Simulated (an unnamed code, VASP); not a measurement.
# HfGe (NiAs type (invented)): VASP beside the unnamed code

Wanted: the spread between two codes on one cell, functional and k mesh. The cell is generated by rule, not measured, and may not be a known phase. The two relaxations start from unlike cells of this crystal (the structure described is the unnamed code's start), so only their ends are compared.

Calculated with the unnamed code; plane waves, with VASP 6.6.1 beside it; PBEsol.

## (1) Starting point

It takes space group P6_3/mmc (No. 194, hexagonal). The conventional cell has a = 3.974 Å, b = 3.974 Å, c = 6.478 Å, α = 90.00°, β = 90.00°, γ = 120.00°. Nearest to Hf lie 6 Ge at 2.81 Å. Ge has 6 Hf at 2.81 Å nearest. Farther neighbours are not listed.

## (2) VASP: relaxation of cell and atoms, PBEsol

The relaxed volume is the usual yardstick between codes: in a stiff, nearly cubic crystal its relative difference is about their pressure difference at one cell divided by the bulk modulus.

Lines of VASP's logs that name or quote its potential files are left out.

INCAR reads:

```
SYSTEM = HfGe
PREC = Accurate
ENCUT = 500
EDIFF = 1E-07
NELM = 120
ISMEAR = 0
SIGMA = 0.1
LREAL = .FALSE.
ALGO = Normal
GGA = PS
NBANDS = 30
LASPH = .TRUE.
LORBIT = 11
LWAVE = .FALSE.
LCHARG = .FALSE.
ISIF = 3
IBRION = 2
NSW = 80
EDIFFG = -0.005
GGA_COMPAT = .FALSE.
NELMIN = 4
KPAR = 2
```

POSCAR reads:

```
HfGe
1.0
    3.7572909302     -0.0000000307      0.0000000000
   -1.8786450189      3.2539093036      0.0000000000
    0.0000000000      0.0000000000      6.6081694355
Hf Ge
2 2
Direct
    0.0000000000      0.0000000000      0.0000000000
    0.0000000000      0.0000000000      0.5000000000
    0.3333332979      0.6666667635      0.2500000000
    0.6666667021      0.3333332365      0.7500000000
```

KPOINTS reads:

```
Automatic mesh
0
Gamma
12 12 8
0 0 0
```

Potentials, in the order of the species: Hf_pv and Ge_d (PBE family, release 64).

On the command line:

```
> mpirun -np 2 vasp_std
```

Numbers of over 12 decimals in the logs are rounded to 6 here.

What it wrote:

```text
[banner, memory and clock lines left out]
running    2 mpi-ranks, on    1 nodes
 distrk:  each k-point on    1 cores,    2 groups
 distr:  one band on    1 cores,    1 groups

 POSCAR found type information on POSCAR HfGe
 POSCAR found :  2 types and       4 ions
|                                                                             |
|               ----> ADVICE to this user running VASP <----                  |
|                                                                             |
|     You enforced a specific xc type in the INCAR file but a different       |
|     [... a line on the potential file left out ...]
|     I HOPE YOU KNOW WHAT YOU ARE DOING!                                     |
|                                                                             |

 LDA part: xc-table for (Slater+PW92), standard interpolation
 POSCAR, INCAR and KPOINTS ok, starting setup
 FFT: planning ... GRIDC
 FFT: planning ... GRID_SOFT
 FFT: planning ... GRID
 WAVECAR not read
 entering main loop
       N       E                     dE             d eps       ncg     rms          rms(c)
DAV:   1     0.403105077345E+03    0.40311E+03   -0.23748E+04  7008   0.344E+03
DAV:   2     0.284362133596E+02   -0.37467E+03   -0.36078E+03  5712   0.761E+02
DAV:   3    -0.318779790479E+02   -0.60314E+02   -0.57995E+02  6780   0.177E+02
DAV:   4    -0.348801361966E+02   -0.30022E+01   -0.29731E+01  6960   0.414E+01
DAV:   5    -0.349740595513E+02   -0.93923E-01   -0.93859E-01  6990   0.794E+00    0.665E+01
DAV:   6    -0.332013297638E+02    0.17727E+01   -0.40249E+00  8186   0.103E+01    0.410E+01
DAV:   7    -0.330694454693E+02    0.13188E+00   -0.23206E+00  6634   0.934E+00    0.520E+00
DAV:   8    -0.329898909167E+02    0.79555E-01   -0.46716E-01  7380   0.347E+00    0.900E-01
DAV:   9    -0.329895071967E+02    0.38372E-03   -0.24439E-02  7346   0.167E+00    0.249E-01
DAV:  10    -0.329894617125E+02    0.45484E-04   -0.12434E-03  7380   0.346E-01    0.208E-01
DAV:  11    -0.329894418834E+02    0.19829E-04   -0.25714E-04  7686   0.162E-01    0.789E-02
DAV:  12    -0.329894375042E+02    0.43792E-05   -0.16041E-05  7112   0.316E-02    0.182E-02
DAV:  13    -0.329894372682E+02    0.23606E-06   -0.49138E-06  7610   0.143E-02    0.120E-02
DAV:  14    -0.329894372603E+02    0.78899E-08   -0.52648E-07  5758   0.479E-03
   1 F= -.32989437E+02 E0= -.32986322E+02  d E =-.329894E+02
[...]
2 F= -.32989444E+02 E0= -.32986322E+02  d E =-.672719E-05
[...]
3 F= -.32989447E+02 E0= -.32986327E+02  d E =-.926691E-05
 curvature:  -0.34 expect dE=-0.318E-05 dE for cont linesearch -0.237E-08
 trial: gam= 0.30834 g(F)=  0.675E-41 g(S)=  0.936E-05 ort = 0.449E-06 (trialstep = 0.930E+00)
 search vector abs. value=  0.124E-04
 bond charge predicted
       N       E                     dE             d eps       ncg     rms          rms(c)
DAV:   1    -0.329894841762E+02   -0.37605E-04   -0.12065E-03  6658   0.260E-01    0.623E-02
DAV:   2    -0.329894619406E+02    0.22236E-04   -0.28113E-05  7802   0.638E-02    0.232E-02
DAV:   3    -0.329894522551E+02    0.96855E-05   -0.59069E-06  8086   0.260E-02    0.101E-02
DAV:   4    -0.329894503776E+02    0.18774E-05   -0.29765E-06  8420   0.160E-02    0.365E-03
DAV:   5    -0.329894503550E+02    0.22668E-07   -0.37325E-07  5036   0.509E-03
   4 F= -.32989450E+02 E0= -.32986325E+02  d E =-.382780E-05
 trial-energy change:   -0.000004  1 .order   -0.000005   -0.000009   -0.000000
 step:   1.0760(harm=  0.9783)  dis= 0.00000  next Energy=   -32.989450 (dE=-0.386E-05)
 reached required accuracy - stopping structural energy minimisation
```

OUTCAR, selected parts (step 2):

```text
ion  position               nearest neighbor table
   1  0.000  0.000  0.000-   3 2.73   4 2.73   4 2.73   3 2.73   4 2.73   3 2.73   2 3.30   2 3.30

  LATTYP: Found a hexagonal cell.
 ALAT       =     3.7572909302
 C/A-ratio  =     1.7587590523

 Subroutine GETGRP returns: Found 24 space group operations
 (whereof 12 operations were pure point group operations)

The static configuration has the point symmetry D_3d.
 The point group associated with its full space group is D_6h.

 Found     95 irreducible k-points:

   k-points           NKPTS =     95   k-points in BZ     NKDIM =     95   number of bands    NBANDS=     30

   dimension x,y,z NGX =    28 NGY =   28 NGZ =   48
   dimension x,y,z NGXF=    56 NGYF=   56 NGZF=   96

   ENCUT  =  500.0 eV  36.75 Ry    6.06 a.u.   6.85  6.85 12.05*2*pi/ulx,y,z

   NELECT =      48.0000    total number of electrons

 k-points in reciprocal lattice and weights: Automatic mesh
   0.00000000  0.00000000  0.00000000       0.001
   0.08333333 -0.00000000  0.00000000       0.005
   0.16666667 -0.00000000  0.00000000       0.005
   0.25000000 -0.00000000  0.00000000       0.005
   0.33333333 -0.00000000  0.00000000       0.005
   0.41666667 -0.00000000  0.00000000       0.005
   0.50000000 -0.00000000  0.00000000       0.003
   0.08333333  0.08333333  0.00000000       0.005
   0.16666667  0.08333333  0.00000000       0.010
[...]
0.33333333  0.25000000  0.50000000       0.010
   0.33333333  0.33333333  0.50000000       0.002

 average (electrostatic) potential at core
       1 -36.8563       2 -36.8563       3 -72.5465       4 -72.5465

 E-fermi :   5.3484

 k-point     1 :       0.0000    0.0000    0.0000
  band No.  band energies     occupation
    ...
     18      -2.6229      2.00000
     19      -0.2276      2.00000
     20       3.7140      2.00000
     21       3.7140      2.00000
     22       4.2215      2.00000
     23       6.2492      0.00000
     24       6.2492      0.00000
     25       6.2752      0.00000
     26       6.2752      0.00000
     27       7.2585      0.00000
    ...

 k-point     2 :       0.0833   -0.0000    0.0000
  band No.  band energies     occupation
    ...
     18      -2.6314      2.00000
     19      -0.0874      2.00000
     20       3.6123      2.00000
     21       3.7553      2.00000
     22       4.2307      2.00000
     23       5.6960      0.00000
     24       5.8426      0.00000
     25       6.0076      0.00000
     26       6.3878      0.00000
     27       7.5460      0.00000
    ...

 k-point     3 :       0.1667   -0.0000    0.0000
  band No.  band energies     occupation
    ...
     20       3.3389      2.00000
     21       3.8364      2.00000
     22       4.1061      2.00000
     23       4.8790      2.00000
     24       5.0108      2.00000
     25       5.6237      0.00010
     26       6.7165      0.00000
     27       7.5021      0.00000
     28       7.8171      0.00000
     29       8.7253      0.00000
    ...

  Total        0.0041930      0.0041930      0.0047680      0.0000000      0.0000000      0.0000000
  in kB        0.0831921      0.0831921      0.0946015      0.0000000      0.0000000      0.0000000
  external PRESSURE =       0.0869952 kB  Pullay stress =       0.0000000 kB

  energy-cutoff  :      500.00
  volume of cell :       80.75
      direct lattice vectors                 reciprocal lattice vectors
     3.755800480 -0.000000031  0.000000000     0.266254826  0.153722263  0.000000000
    -1.877899794  3.252618536 -0.000000000     0.000000003  0.307444600  0.000000000
    -0.000000000 -0.000000000  6.610237179     0.000000000  0.000000000  0.151280502

 POSITION                                       TOTAL-FORCE (eV/Angst)
 -----------------------------------------------------------------------------------
      1.87790      3.25262     -0.00000         0.000000      0.000000     -0.000000
      1.87790      3.25262      3.30512         0.000000      0.000000     -0.000000
     -0.00000      2.16841      1.65256         0.000000     -0.000000      0.000000
      1.87790      1.08421      4.95768        -0.000000      0.000000     -0.000000
 -----------------------------------------------------------------------------------
    total drift:                                0.000000      0.000000      0.000000

  FREE ENERGIE OF THE ION-ELECTRON SYSTEM (eV)
  ---------------------------------------------------
  free  energy   TOTEN  =       -32.9894503550 eV

  energy  without entropy=      -32.9832005814  energy(sigma->0) =      -32.98632547

 reached required accuracy - stopping structural energy minimisation

 total charge
# of ion       s       p       d       tot
------------------------------------------
    1        0.315   6.438   1.565   8.318
    2        0.315   6.438   1.565   8.318
    3        1.140   1.410  10.006  12.555
    4        1.140   1.410  10.006  12.555
--------------------------------------------------
tot          2.910  15.697  23.140  41.747

[... 3 further parts left out ...]
```

CONTCAR:

```
HfGe
   1.00000000000000
     3.7558004800089422   -0.0000000308800072    0.0000000000000000
    -1.8778997941479081    3.2526185360884563   -0.0000000000000000
    -0.0000000000000000   -0.0000000000000000    6.6102371789904479
  Hf              Ge
     2     2
Direct
     1.0000000000000000    1.0000000000000000    0.0000000000000000
     1.0000000000000000    1.0000000000000000    0.5000000000000000
     0.3333332978999977    0.6666667634999968    0.2500000000000000
     0.6666667021000023    0.3333332365000032    0.7500000000000000
```

Harder data sets than Hf_pv exist (the GW ones), and pressures, volumes and forces can shift noticeably with them.

## (3) the unnamed code: relaxation of cell and atoms, PBEsol

The unnamed code runs on its default PAW (the set named soft_2) files.

Its own start cell and the same functional, mesh and smearing now go to the unnamed code, which takes its cutoff from its data sets.

input.yaml reads:

```yaml
crystal:
  lattice:
    - [3.973939, 0.0, 0.0]
    - [-1.986969, 3.441532, 0.0]
    - [0.0, 0.0, 6.47752]
  atoms:
    - { symbol: Hf, position: [0.0, 0.0, 0.0] }
    - { symbol: Hf, position: [0.0, 0.0, 0.5] }
    - { symbol: Ge, position: [0.333333, 0.666667, 0.25] }
    - { symbol: Ge, position: [0.666667, 0.333333, 0.75] }
kpoints:
  mp_grid: { grid: [12, 12, 8] }
hamiltonian:
  xc: pbesol
scf:
  occupations: { method: gaussian, width: 0.1 }
output:
  forces: true
  stress: true
  eigenvalues: true
relax:
  adjacent_minimum: "off"
  f_tol: 0.005
  max_steps: 80
  cell: { stress_tol: 0.05 }
```

On the command line:

```
> dft run input.yaml --threads 2 --pin off --max-ram 5120MiB --backend cpu --events-out ev --progress --plain --runs-dir out
```

What it wrote:

```text
Warning: the atoms were moved onto the symmetric positions of the space group found under crystal.symmetry.tolerance 1.0e-5 (fractional; no operation is sought that the atoms, as they stand in a round, miss by more than twice it, and no atom is moved by as much as it), and the run uses the moved positions. Before a round's move an operation carried an atom to 3.97e-6 Å from where it should land, the largest such dist [...]
Engine: dft, x86_64-unknown-linux-gnu
Pseudopotentials: kind: paw
Pseudopotential: Hf, paw, valence charge 26, recommended cutoff 420 eV (normal), Hf.paw
Pseudopotential: Ge, paw, valence charge 14, recommended cutoff 420 eV (normal), Ge.paw
Functional definition: PBEsol
  exchange = pbesol_x
  correlation = pbesol_c
Crystal: 4 atoms, lattice volume = 88.589 Å³
Basis set: ecut = 420 eV, 1761 PW (Γ), exchange–correlation on 54×54×90 points (8 copies of the dense FFT grid, shifted against one another)
Bands: 48, of which v1, the nominal top of the filled ones, is band 40 counted from 1 (39 counted from 0)
Symmetry: 24 space group operations
Space group: P63/mmc (ITA 194), of the structure as read, at distance tolerance 4.5e-5 Å
k-points: 95 of 1152
Non-local potential: Hf, projectors of the file, l = 0: 3, l = 1: 2, l = 2: 2, l = 3: 3
Non-local potential: Ge, projectors of the file, l = 0: 2, l = 1: 2, l = 2: 3, l = 3: 1
PAW form: soft (Blöchl's): semilocal exchange-correlation on the pseudo side does not see the compensation charge
PAW frozen core: Hf, regenerated for the run's functional, and the local potential with it (the file was generated under x = pbe(κ = 0.804, μ = 0.219515), c = pbe(β = 0.066725))
PAW frozen core: Ge, regenerated for the run's functional, and the local potential with it (the file was generated under x = pbe(κ = 0.804, μ = 0.219515), c = pbe(β = 0.066725))
PAW one-centre angular grid: Hf, 590 points (default); XC on 64 Gauss nodes
PAW one-centre angular grid: Ge, 590 points (default); XC on 64 Gauss nodes
Initial density: superposition of atomic densities (neutral atoms: chi_scale 0, normalization atom), corrected by the library's trained network
Initial wavefunctions: pseudopotential atomic-orbital guess
[...]
iter 1 solved again at ethr=2.28e-6 eV; its pass at ethr=3.10e-3 eV (dr2=1.82e-3 eV) is discarded
SCF iter   1: F=—  HF=-39705.145315 eV  |F-HF|=—  |Δ(HF+E_count)|=         —  Δρ=1.44e-3  dr2=1.89e-3  ethr=2.28e-6  ⟨swp⟩=2.7  Hψ=24165  notcnv=0
preconditioner: auto → Kerker (q_TF=auto, 2.722 Å⁻¹)  [metal: Δε(μ)=0.021 eV  Ē_g=19.264 eV  σ=0.100 eV  W_gap=0.12  n_scr=34 (ndim 8)  ℏωp=36.0 eV  f_vac=0.000  D(μ)=1.25/eV (n_scr^D=2)]
SCF iter   2: F=—  HF=-39705.144948 eV  |F-HF|=—  |Δ(HF+E_count)|=   3.67e-4  Δρ=9.28e-4  dr2=8.64e-4  ethr=2.28e-6  ⟨swp⟩=1.1  Hψ=4574  notcnv=0
SCF iter   3: F=—  HF=-39705.144696 eV  |F-HF|=—  |Δ(HF+E_count)|=   2.52e-4  Δρ=1.27e-4  dr2=8.73e-6  ethr=1.08e-6  ⟨swp⟩=2.0  Hψ=6651  notcnv=0
SCF iter   4: F=—  HF=-39705.144667 eV  |F-HF|=—  |Δ(HF+E_count)|=   2.90e-5  Δρ=1.14e-4  dr2=8.64e-6  ethr=1.09e-8  ⟨swp⟩=3.0  Hψ=10869  notcnv=0
SCF iter   5: F=—  HF=-39705.144666 eV  |F-HF|=—  |Δ(HF+E_count)|=   1.14e-6  Δρ=3.30e-5  dr2=1.82e-6  ethr=1.08e-8  ⟨swp⟩=2.0  Hψ=8072  notcnv=0
SCF iter   6: F=-39705.144665 eV  HF=-39705.144665 eV  |F-HF|=1.16e-7  |Δ(HF+E_count)|=   5.99e-7  Δρ=1.35e-5  dr2=2.43e-7  ethr=5.00e-10  ⟨swp⟩=6.7  Hψ=22817  notcnv=0
SCF 4 converged in 6 iterations: F = -39705.144665 eV  dr2 = 2.43e-7
relax step   4: F+E_penalty+E_count = -39705.14466528 eV  Δ(F+E_penalty+E_count) = -1.233e-2 eV  max|allowed force component| = 7.401e-17 eV/Å  Δτ_max = 0.0000 Å  P = -0.193 GPa  Ω = 81.051 Å³  energy of the carried Pulay correction = +1.363e-3 eV  (6 SCF iters, dr2 threshold 4.00e-7 eV, accepted)
[...]
relax step   5: F+E_penalty+E_count = -39705.14487507 eV  Δ(F+E_penalty+E_count) = -2.098e-4 eV  max|allowed force component| = 8.095e-17 eV/Å  Δτ_max = 0.0000 Å  P = +0.004 GPa  Ω = 80.957 Å³  energy of the carried Pulay correction = +1.386e-3 eV  (3 SCF iters, dr2 threshold 4.00e-7 eV, accepted)
[...]
relax step   6: F+E_penalty+E_count = -39705.14350752 eV  Δ(F+E_penalty+E_count) = +1.368e-3 eV  max|allowed force component| = 1.180e-16 eV/Å  Δτ_max = 0.0000 Å  P = +0.003 GPa  Ω = 80.957 Å³  stress off target by 8.18e-3 GPa  SCF on the basis re-selected at this cell (its energy is not comparable with the rows above)  (8 SCF iters)
basis re-selected at this cell: Δ(F+E_penalty+E_count) = +1.368e-3 eV, ΔP = -0.000 GPa vs the last step (what re-selecting the basis moved, of the pressure what is left beyond the Pulay correction that the steps carried, after the strain that the cell walked since its last selection, with what the two solves' SCF thresholds leave and, on support functions, any second-order correction that the steps lacked; it is no m [...]
SCF converged after 8 iterations
Free energy (F): -39705.143508 eV
Harris-Foulkes:  -39705.143508 eV  (|F-HF|=0.00e0)
Internal energy: -39705.137220 eV  (E = F + TS)
E sigma→0 (E₀):  -39705.140364 eV
Entropy (-TS):   -0.006287 eV (-1.572 meV/atom)
Fermi energy:    15.620682 eV
--- Per-component energies (eV) ---
  E_band       = -237.167475
  E_kinetic    = 1071.480680
  E_local      = -15255.421486  (includes V_loc(G=0)·N_el)
  E_nonlocal   = -1637.425287
  E_hartree    = 7015.287266
  E_xc         = -746.509364
  E_vxc        = -663.020906  (∫ρ·V_xc dr)
  E_paw        = -17570.718724  (= ΣΔE_a)
  E_vpaw       = 2216.644386  (= ΣTr[D̂ρ^β])
  E_aug_tail   = 0.000704  (compensation charges beyond the density's cutoff)
  E_ewald      = -12586.169065
  E_core_change = 4.338056  (= ΣΔE_core)
  E_smearing   = -0.006287  (= −TS)
  E_closure    = 0.000000  (closes the sum)
  Σ components = -39705.143508   (vs F -39705.143508, Δ=0.00e0)
--- Forces (eV/Å), atoms counted from 1 ---
  atom   1  Hf     0.00000000    -0.00000000     0.00000000
  atom   2  Hf     0.00000000     0.00000000     0.00000000
  atom   3  Ge     0.00000000    -0.00000000    -0.00000000
  atom   4  Ge    -0.00000000     0.00000000     0.00000000
  max |Σ_I F_I| component: 1.85e-17 eV/Å
--- Stress (GPa, compression-positive) ---
        0.001030      -0.000000      -0.000000
       -0.000000       0.001030      -0.000000
       -0.000000      -0.000000       0.008183
  P = ⅓ Tr σ = 0.0034 GPa (0.034 kbar)
--- Band table (eV; the first three rows and the last of 95) ---
  k-point 0: bands = [... 36 lower, 13.9813, 14.4869, 16.5101, 16.5101, 16.5390, 16.5390, 17.5448, 18.4474, ... 4 higher]
  k-point 1: bands = [... 36 lower, 14.0392, 14.4229, 16.3171, 16.3171, 16.5625, 16.5625, 17.3969, 18.3506, ... 4 higher]
  k-point 2: bands = [... 36 lower, 14.2112, 14.2112, 15.8444, 15.8444, 16.7174, 16.7174, 17.2124, 18.0607, ... 4 higher]
  k-point 94: bands = [... 36 lower, 12.6769, 12.6769, 13.7440, 13.7440, 16.5611, 16.5611, 18.0612, 18.0612, ... 4 higher]
--- Relaxed structure (5 steps of the walk, 5 accepted, 1 SCFs on fresh bases) ---
  F+E_penalty+E_count = -39705.14350752 eV   max|allowed force component| = 1.180e-16 eV/Å   (the final SCF, on the basis selected at the relaxed cell)
  cell:  # Å, volume = 80.9574 Å³
    - [3.759088, -2.730679357993039e-7, 0.0]
    - [-1.879544, 3.255466, 0.0]
    - [0.0, 0.0, 6.615473]
  atoms:
    - { symbol: Hf, position: [0, 0, 0] }
    - { symbol: Hf, position: [0, 0, 0.5] }
    - { symbol: Ge, position: [0.333333, 0.666667, 0.25] }
    - { symbol: Ge, position: [0.666667, 0.333333, 0.750000] }
```

The job ended after 54 s (2 threads of Intel Xeon Platinum 8488C (Sapphire Rapids), shared host).

In the SCF lines HF is the Harris–Foulkes energy and dr2 the Hartree energy of the density residual, in eV; the loop may stop once dr2 is under the threshold and the program's other checks hold. Hψ counts applications of the Hamiltonian.

## (4) Comparison

Known differences besides the potentials themselves: the data sets hold 80 valence electrons in the unnamed code (on its default PAW (the set named soft_2) files) and 48 in VASP; the cutoff is 420 eV in the unnamed code and 500 eV in VASP; the unnamed code makes its cores anew for this functional, VASP keeps those of its PBE data sets; the unnamed code adds a Pulay correction to the stress that steers its cell, VASP none. Total energies have different zeros and are not compared.

The two programs side by side:

```csv
quantity,unnamed code,VASP,difference
volume (Å³),80.96,80.75,+0.25 %
"edge a after relaxation, in the typed setting (Å)",3.759,3.756,+0.09 %
"edge c after relaxation, in the typed setting (Å)",6.615,6.610,+0.08 %
```

## (5) Outcome

| Property | Result |
| --- | --- |
| difference in volume (relaxation of cell and atoms, PBEsol) | 0.25 % |

**Reading.** The difference in volume is 0.25 % (relaxation of cell and atoms, PBEsol), within the 1.2 % picked in this series as the mark of a large difference, as far as the stopping tolerances let one tell. The data sets hold unlike numbers of valence electrons (80 in the unnamed code and 48 in VASP), so part of the differences may come from the potentials. How closely two codes agree says nothing of how well the functional describes the real material.

[Lines on the potential files, build, host, timing and source positions are cut from VASP's logs without a mark.]

[Logs are printed without paths, hosts, clocks, repeated set-up lines and the standing remarks that a program may print on its own settings, such as how far it seeks lower states.]

[Hosts, paths, dates, database ids (printed as entryN), source tags and the programs' standing remarks are cut or masked in the printed files.]

[VASP runs that did not converge can be left out without a line of their own.]
